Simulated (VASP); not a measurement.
NaNbO₃ (space group Pm-3m): computed properties

Calculation: r2SCAN meta-GGA, VASP's PBE PAW potentials (set 64) (plane waves; VASP).

For NaNbO$_{3}$, the space group is Pm-3m (221). The cell is a = b = c = 3.946 Å, α = β = γ = 90.00°. The volume per atom is 12.29 Å^3/atom and the band gap (over mesh and band path) is 2.07 eV. The smallest direct gap (over mesh and band path) is 2.88 eV and the band-edge character is indirect, R to Γ. The density is 4.43 g/cm³.

```cif
data_NaNbO3
_chemical_formula_sum 'Na1 Nb1 O3'
_space_group_name_H-M_alt 'P 1'
_space_group_IT_number 1
_cell_length_a 3.94640
_cell_length_b 3.94640
_cell_length_c 3.94640
_cell_angle_alpha 90.000
_cell_angle_beta 90.000
_cell_angle_gamma 90.000
loop_
_space_group_symop_operation_xyz
  'x, y, z'
loop_
_atom_site_label
_atom_site_type_symbol
_atom_site_fract_x
_atom_site_fract_y
_atom_site_fract_z
_atom_site_occupancy
Na1 Na 0.00000 0.00000 0.00000 1
Nb1 Nb 0.50000 0.50000 0.50000 1
O1 O 0.50000 0.50000 0.00000 1
O2 O 0.00000 0.50000 0.50000 1
O3 O 0.50000 0.00000 0.50000 1
```

The structure comes from a computed database's NaNbO3 entry (Pm-3m); how it stands against other phases isn't given here. It was relaxed first. Symmetry was kept, so distortions that lower it aren't found.
